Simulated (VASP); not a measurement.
```yaml
crystal:
  lattice:
    - [-1.62500, 1.62500, 2.47500]
    - [1.62500, -1.62500, 2.47500]
    - [1.62500, 1.62500, -2.47500]
  atoms:
    - { symbol: In, position: [0.00000, 0.00000, 0.00000] }
```

The base run (VASP): PBE GGA, plane waves, VASP's PBE PAW potentials (set 64). Settings: 400 eV cut-off, 14×14×14 Γ-centred mesh, first-order Methfessel-Paxton smearing of 0.10 eV, potentials In_d.

One setting is varied; ΔE counts from the highest cut-off, 750 eV. The base run took about 50 core-seconds. Costs are core time on shared hosts, one run each; read them as rough ratios.

The pressure holds a Pulay error from the finite cut-off. It is furthest from the 750 eV value at 250 eV; from 425 eV on, the pressure only scatters by less than 0.1 GPa, with no steady trend.

```
setting      cost over the base run  electronic steps  ΔE (meV/atom)  pressure (GPa)
-----------  ----------------------  ----------------  -------------  --------------
ENCUT = 250    within a factor of 2                10           -0.3            1.75
base run                  reference                10           -0.1            1.88
ENCUT = 425    within a factor of 2                10           -0.3            1.96
ENCUT = 550    within a factor of 2                10            0.1            1.91
ENCUT = 750    within a factor of 2                10            0.0            1.95
ENCUT = 700    within a factor of 2                10            0.0            1.96
ENCUT = 650    within a factor of 2                10           -0.1            1.97
```

Left out are runs that failed, have no time on record or changed the cell.

The compound is In in the bct structure. The cell was not relaxed at this level.
